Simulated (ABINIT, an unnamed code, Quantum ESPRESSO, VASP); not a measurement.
# Code comparison for Mg2Ge (Fm-3m, 3 atoms in the cell)

Self-consistent single point, at a second geometry (lattice scaled by 0.98). First geometry:

```xyz
3
Lattice="0.0000 3.1950 3.1950 3.1950 0.0000 3.1950 3.1950 3.1950 0.0000" Properties=species:S:1:pos:R:3 pbc="T T T"
Mg     1.5975     1.5975     1.5975
Mg     4.7925     4.7925     4.7925
Ge     0.0000     0.0000     0.0000
```

Shared settings, as the unnamed code writes them: kpoints.mp_grid.grid = 7 7 7; scf.occupations.method = fermi_dirac; scf.occupations.width = 0.0015 Ry. Potentials and cutoffs stand in the table.

```csv
code,model,ΔF from the first geometry (meV/atom),pressure (GPa),gap on the mesh (eV),cutoff
VASP,"PBE, VASP's PBE PAW potentials (set 64)",–,–,0.231,300 eV
unnamed code,"PBE, default PAW files",19.5,4.34,0.234,30.9 Ry
ABINIT,"PBE, norm-conserving pseudopotentials (PseudoDojo nc-sr-05 PBE standard)",20.3,4.43,0.226,84 Ry
Quantum ESPRESSO,"PBE, PseudoDojo standard norm-conserving (PBE) pseudopotentials",20.3,4.44,0.226,85 Ry
```

A dash marks a value that a program does not give, or that is left out as unsure.

Gaps are read on the mesh. This odd, Γ-centred mesh misses the X point, where Mg2Ge has its conduction band minimum, so the gaps shown are larger than the true PBE gap at this geometry.

The spread over the programs that give each value: ΔF from the first geometry within 0.8 meV/atom; pressure within 0.10 GPa; gap on the mesh within 0.008 eV.

The unnamed code's pressure is given at a fixed set of plane waves, as the other plane-wave codes print theirs.

VASP's run is marked for a possible Pulay error in its stress at this cutoff; no cutoff test was made.

The starting cell has typed, rounded lattice constants, without a prior relaxation at this level. For this run, on top of that: lattice scaled by 0.98.

Left out of this page: GPAW, Elk, FLEUR and SIESTA (not drawn, or without a comparable value); CP2K (unsound by tests on forces, stress, charge or solver warnings).

Keys are those of the unnamed code.
